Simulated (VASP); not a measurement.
OSZICAR of a VASP run on WSi2 (MoSi2 type):

**OSZICAR**
```
       N       E                     dE             d eps       ncg     rms          rms(c)
DAV:   1     0.123184498477E+03    0.12318E+03   -0.11056E+04  7320   0.145E+03
DAV:   2    -0.234379461471E+02   -0.14662E+03   -0.14470E+03  8461   0.359E+02
DAV:   3    -0.272615662385E+02   -0.38236E+01   -0.37586E+01  9693   0.507E+01
DAV:   4    -0.272856306008E+02   -0.24064E-01   -0.24063E-01  8307   0.476E+00
DAV:   5    -0.272859250226E+02   -0.29442E-03   -0.29442E-03  9777   0.517E-01    0.304E+01
DAV:   6    -0.265935952896E+02    0.69233E+00   -0.32631E+00  8867   0.144E+01    0.117E+01
DAV:   7    -0.264935099503E+02    0.10009E+00   -0.17976E-01  8160   0.277E+00    0.472E+00
DAV:   8    -0.264740677298E+02    0.19442E-01   -0.30934E-02  9651   0.151E+00    0.303E-01
DAV:   9    -0.264735127621E+02    0.55497E-03   -0.94299E-04  8531   0.267E-01    0.165E-01
DAV:  10    -0.264733937361E+02    0.11903E-03   -0.24538E-04  9238   0.160E-01    0.445E-02
DAV:  11    -0.264733906173E+02    0.31188E-05   -0.24561E-05  9154   0.401E-02    0.147E-02
DAV:  12    -0.264733907853E+02   -0.16806E-06   -0.73711E-07  5459   0.694E-03
   1 F= -.21816686E+02 E0= -.21816507E+02  d E =-.218167E+02
```

Task: Which electronic solver shows in the log?

Result: It is blocked Davidson (ALGO = Normal, or the opening steps of other solvers). The INCAR had ALGO = Normal.

Task: Can the final energy be trusted as converged?

Result: Self-consistency was reached. It stopped with EDIFF = 1E-6, NELM = 100, NSW = 40 and EDIFFG = -0.02 after 1 ionic step (PBEsol GGA, plane waves, VASP's PBE PAW potentials (set 64)).

The compound is WSi2 in the MoSi2 type structure. This run relaxes it under an external pressure of 20 GPa (PSTRESS = 200), so F and E0 in the last line include the PV term: F is the enthalpy, -21.817 eV, while the electronic free energy is -26.473 eV.
